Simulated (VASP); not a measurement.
Write the native input for VASP 6.6.1 that does the following.

| Item | Value |
| --- | --- |
| Task | relaxation of cell and atoms |
| Functional | PBEsol |
| Potentials or basis | VASP PAW PBE potentials, release 64 (Ta_pv, N, O) |
| Cutoff | 600 eV |
| k mesh | 10 × 10 × 10 |
| Occupations | methfessel-paxton, width 0.2 eV |
| Spin | no spin polarisation |
| Further INCAR settings | ALGO = Fast; EDIFF = 1e-06; IBRION = 2; EDIFFG = -0.02; NSW = 60; ISIF = 3 |

The structure of Ta3NO3 (a cell with a defect) lies in POSCAR:

```
Ta3NO3
1.0
    4.4000000000      0.0000000000      0.0000000000
    0.0000000000      4.4000000000      0.0000000000
    0.0000000000      0.0000000000      4.4000000000
Ta N O
3 1 3
Direct
    0.0000000000      0.5000000000      0.5000000000
    0.5000000000      0.0000000000      0.5000000000
    0.5000000000      0.5000000000      0.0000000000
    0.5000000000      0.5000000000      0.5000000000
    0.5000000000      0.0000000000      0.0000000000
    0.0000000000      0.5000000000      0.0000000000
    0.0000000000      0.0000000000      0.5000000000
```

The cell was built by a generator and needn't be a form met in nature.

These files were run (other wordings do the same):

INCAR

```
  PREC = Accurate
  ENCUT = 600
  EDIFF = 1E-6
  ISMEAR = 1
  SIGMA = 0.2
  LREAL = False
  LASPH = True
  NELM = 100
  ALGO = Fast
  ISIF = 3
  LWAVE = False
  LCHARG = False
  GGA = PS
  IBRION = 2
  NSW = 60
  EDIFFG = -0.02
  KPAR = 4
```

KPOINTS

```
Automatic mesh
0
Gamma
  10 10 10
```

Potentials or basis: VASP PAW PBE potentials, release 64 (Ta_pv, N, O).

Command:

```sh
$ cat potpaw_PBE.64/Ta_pv/POTCAR potpaw_PBE.64/N/POTCAR potpaw_PBE.64/O/POTCAR > POTCAR
$ mpirun -np 4 vasp_std > vasp.out
```

It gave:

- Relaxed volume: 11.10 Å³/atom
- Relaxed cell: a = 4.268 Å, b = 4.268 Å, c = 4.268 Å, α = 90.00°, β = 90.00°, γ = 90.00°
- Space group after relaxing (to 0.05 Å): Pm-3m (No. 221)
- Energy gained by relaxing: 80.7 meV/atom
- Ionic steps: 5
- Pressure after relaxing: 0.2 GPa
- Band gap on the k mesh: none (metal or under the smearing width)

Caveat: the PAW data sets were made with another functional, which shifts forces and pressure a little.

Wall time 2.4 min on 4 MPI ranks on Intel(R) Xeon(R) Platinum 8488C (Sapphire Rapids), with other jobs on the host, peak memory 0.33 GiB a rank.
